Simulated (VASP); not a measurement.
All values below come from PBEsol GGA, VASP's PBE PAW potentials (set 64) (plane waves; VASP).

A VASP calculation is set up with these files.

INCAR:
```
SYSTEM = PtTe2
PREC = Accurate; ENCUT = 400; LREAL = F
LASPH = T
EDIFF = 1E-8; NELM = 100; ALGO = Normal
LMAXMIX = 6
ISMEAR = 1; SIGMA = 0.1
GGA = PS
IBRION = 1; NSW = 30; ISIF = 2
EDIFFG = -0.001
LWAVE = F; LCHARG = F
```

POSCAR:
```
PtTe2
1.0
  2.0234584349  -3.5047324343   0.0000000000
  2.0234584349   3.5047324343   0.0000000000
  0.0000000000   0.0000000000   5.1151904888
Te Pt
2 1
Direct
  0.3333330000   0.6666670000   0.2628340775
  0.6666670000   0.3333330000   0.7371659225
  0.0000000000   0.0000000000   0.0000000000
```

**KPOINTS**
```
Automatic mesh
0
Gamma
8 8 6
0 0 0
```

POTCAR, in this order: Te Pt (PBE.64 set). Program: vasp_std.

What VASP printed:

**OUTCAR**
```
 ion  position               nearest neighbor table
   1  0.333  0.667  0.263-   3 2.70   3 2.70   3 2.70   2 3.37   2 3.37   2 3.37   2 3.56   2 3.56
                             2 3.56
   2  0.667  0.333  0.737-   3 2.70   3 2.70   3 2.70   1 3.37   1 3.37   1 3.37   1 3.56   1 3.56
                             1 3.56
   3  0.000  0.000  0.000-   1 2.70   2 2.70   2 2.70   1 2.70   2 2.70   1 2.70
  LATTYP: Found a hexagonal cell.
 ALAT       =     4.0469165390
 C/A-ratio  =     1.2639723205
 Subroutine PRICEL returns:
 Original cell was already a primitive cell.
 Subroutine GETGRP returns: Found 12 space group operations
The static configuration has the point symmetry D_3d.
The dynamic configuration has the point symmetry D_3d.
 Subroutine INISYM returns: Found 12 space group operations
 Subroutine IBZKPT returns following result:
 Found     50 irreducible k-points:

 Following reciprocal coordinates:
            Coordinates               Weight
  0.000000  0.000000  0.000000      1.000000
  0.125000 -0.000000  0.000000      6.000000
  0.250000 -0.000000  0.000000      6.000000
  0.375000  0.000000  0.000000      6.000000
  0.500000 -0.000000  0.000000      3.000000
...
```

File OSZICAR:
```
       N       E                     dE             d eps       ncg     rms          rms(c)
DAV:   1     0.902589410403E+02    0.90259E+02   -0.80797E+03  1524   0.100E+03
DAV:   2    -0.121303740984E+02   -0.10239E+03   -0.10003E+03  1927   0.195E+02
DAV:   3    -0.156866294170E+02   -0.35563E+01   -0.35209E+01  1843   0.394E+01
DAV:   4    -0.157327582918E+02   -0.46129E-01   -0.46111E-01  2112   0.483E+00
DAV:   5    -0.157333203007E+02   -0.56201E-03   -0.56200E-03  1801   0.425E-01    0.138E+01
DAV:   6    -0.154238215772E+02    0.30950E+00   -0.28294E+00  1549   0.152E+01    0.907E+00
DAV:   7    -0.153019013638E+02    0.12192E+00   -0.66601E-01  1535   0.830E+00    0.391E+00
DAV:   8    -0.152727557417E+02    0.29146E-01   -0.76681E-02  1640   0.230E+00    0.106E+00
DAV:   9    -0.152703754545E+02    0.23803E-02   -0.96680E-03  1675   0.892E-01    0.517E-01
DAV:  10    -0.152703595038E+02    0.15951E-04   -0.12973E-03  1724   0.262E-01    0.889E-02
DAV:  11    -0.152703168591E+02    0.42645E-04   -0.25767E-04  1668   0.141E-01    0.341E-02
DAV:  12    -0.152703175479E+02   -0.68878E-06   -0.14857E-05  1724   0.291E-02    0.328E-02
DAV:  13    -0.152703168394E+02    0.70854E-06   -0.18110E-06  1669   0.896E-03    0.683E-03
DAV:  14    -0.152703161394E+02    0.69993E-06   -0.27180E-06  1647   0.151E-02    0.194E-03
DAV:  15    -0.152703161768E+02   -0.37398E-07   -0.13764E-07  1703   0.261E-03    0.797E-04
DAV:  16    -0.152703161594E+02    0.17431E-07   -0.48232E-09   883   0.654E-04    0.258E-04
DAV:  17    -0.152703161557E+02    0.37405E-08   -0.47379E-10   820   0.170E-04
   1 F= -.15270316E+02 E0= -.15270569E+02  d E =-.152703E+02
       N       E                     dE             d eps       ncg     rms          rms(c)
DAV:   1    -0.152703168315E+02   -0.67209E-06   -0.27512E-05  1521   0.300E-02    0.290E-03
DAV:   2    -0.152703168424E+02   -0.10937E-07   -0.87272E-07  1843   0.592E-03    0.151E-03
DAV:   3    -0.152703168079E+02    0.34528E-07   -0.30289E-08  1427   0.163E-03    0.929E-04
DAV:   4    -0.152703167851E+02    0.22764E-07   -0.39904E-09   778   0.686E-04    0.489E-04
DAV:   5    -0.152703167559E+02    0.29225E-07   -0.11999E-09   764   0.252E-04    0.905E-05
DAV:   6    -0.152703167576E+02   -0.17192E-08   -0.21481E-10   750   0.130E-04
   2 F= -.15270317E+02 E0= -.15270569E+02  d E =-.601969E-06
       N       E                     dE             d eps       ncg     rms          rms(c)
DAV:   1    -0.152703168298E+02   -0.73918E-07   -0.14634E-05  1521   0.219E-02    0.213E-03
DAV:   2    -0.152703168271E+02    0.27655E-08   -0.46552E-07  1829   0.432E-03    0.109E-03
DAV:   3    -0.152703168017E+02    0.25326E-07   -0.15939E-08  1121   0.120E-03    0.658E-04
DAV:   4    -0.152703167852E+02    0.16502E-07   -0.22999E-09   757   0.531E-04    0.349E-04
DAV:   5    -0.152703167664E+02    0.18852E-07   -0.75799E-10   750   0.202E-04    0.757E-05
DAV:   6    -0.152703167654E+02    0.94815E-09   -0.15140E-10   750   0.106E-04
   3 F= -.15270317E+02 E0= -.15270568E+02  d E =-.780415E-08
```

File OUTCAR:
```
------------------------ aborting loop because EDIFF is reached ----------------------------------------
  FORCE on cell =-STRESS in cart. coord.  units (eV):
  Direction    XX          YY          ZZ          XY          YZ          ZX
  --------------------------------------------------------------------------------------
  Total       -0.0516002     -0.0516002     -0.0489435      0.0000000     -0.0000000     -0.0000000
  in kB       -1.1395181     -1.1395179     -1.0808485      0.0000000     -0.0000000     -0.0000000
  external PRESSURE =      -1.1199615 kB  Pullay stress =       0.0000000 kB
  volume of cell :       72.55
      direct lattice vectors                 reciprocal lattice vectors
     2.023458435 -3.504732434  0.000000000     0.247101691 -0.142664243  0.000000000
     2.023458435  3.504732434  0.000000000     0.247101691  0.142664243  0.000000000
     0.000000000  0.000000000  5.115190489     0.000000000  0.000000000  0.195496141
  FREE ENERGIE OF THE ION-ELECTRON SYSTEM (eV)
  ---------------------------------------------------
  free  energy   TOTEN  =       -15.2703167654 eV

  energy  without entropy=      -15.2710703290  energy(sigma->0) =      -15.27056795

 reached required accuracy - stopping structural energy minimisation
```
(Selected blocks of OUTCAR.)

File CONTCAR:
```
PtTe2
   1.00000000000000
     2.0234584349000002   -3.5047324343000001    0.0000000000000000
     2.0234584349000002    3.5047324343000001    0.0000000000000000
     0.0000000000000000    0.0000000000000000    5.1151904887999997
  Te              Pt
     2     1
Direct
     0.3333330000000032    0.6666669999999968    0.2628912825719282
     0.6666669999999968    0.3333330000000032    0.7371087174280718
     0.0000000000000000    0.0000000000000000    0.0000000000000000
```

**OUTCAR**
```
 val. band max:        8.6788243218   @ k =  -0.1250   0.5000   0.1667

 cond. band min:       8.7462870285   @ k =   0.1250  -0.0000   0.0000


 Fermi energy:         8.7118025613

 k-point     1 :       0.0000    0.0000    0.0000
  band No.  band energies     occupation
      1      -5.4435      2.00000
      2      -1.8522      2.00000
      3       1.9091      2.00000
      4       2.9454      2.00000
      5       2.9454      2.00000
      6       4.9431      2.00000
      7       4.9431      2.00000
      8       6.0411      2.00000
      9       8.1863      2.00000
     10       8.1864      2.00000
     11       9.5652     -0.00000
     12       9.5653     -0.00000
     13      10.3081     -0.00000
     14      11.1833      0.00000
     15      12.8360      0.00000

 k-point     2 :       0.1250   -0.0000    0.0000
  band No.  band energies     occupation
      1      -5.2750      2.00000
      2      -1.9614      2.00000
      3       2.1036      2.00000
      4       3.0370      2.00000
      5       3.0940      2.00000
      6       4.7866      2.00000
      7       4.8656      2.00000
      8       5.8132      2.00000
      9       7.1950      2.00000
     10       7.6617      2.00000
     11       8.7463      0.45303
     12      10.0138     -0.00000
     13      10.5847     -0.00000
     14      12.1988      0.00000
     15      13.3756      0.00000

 k-point     3 :       0.2500   -0.0000    0.0000
  band No.  band energies     occupation
      1      -4.7952      2.00000
      2      -2.2486      2.00000
      3       2.6335      2.00000
      4       3.2778      2.00000
      5       3.3785      2.00000
      6       4.0823      2.00000
      7       4.7289      2.00000
      8       5.3028      2.00000
      9       6.4125      2.00000
     10       6.7741      2.00000
     11       7.5846      2.00000
     12      10.2174     -0.00000
     13      10.6810     -0.00000
     14      12.4605      0.00000
     15      14.0711      0.00000
...
```

Unless said otherwise, spin-orbit coupling is left out, though it shifts the bands of the heavy elements here.

The compound is PtTe2 in the 1T layered structure. This run relaxes the ions in a fixed cell. Symmetry was kept, so distortions that lower it aren't found. The start is the result of an earlier pass.
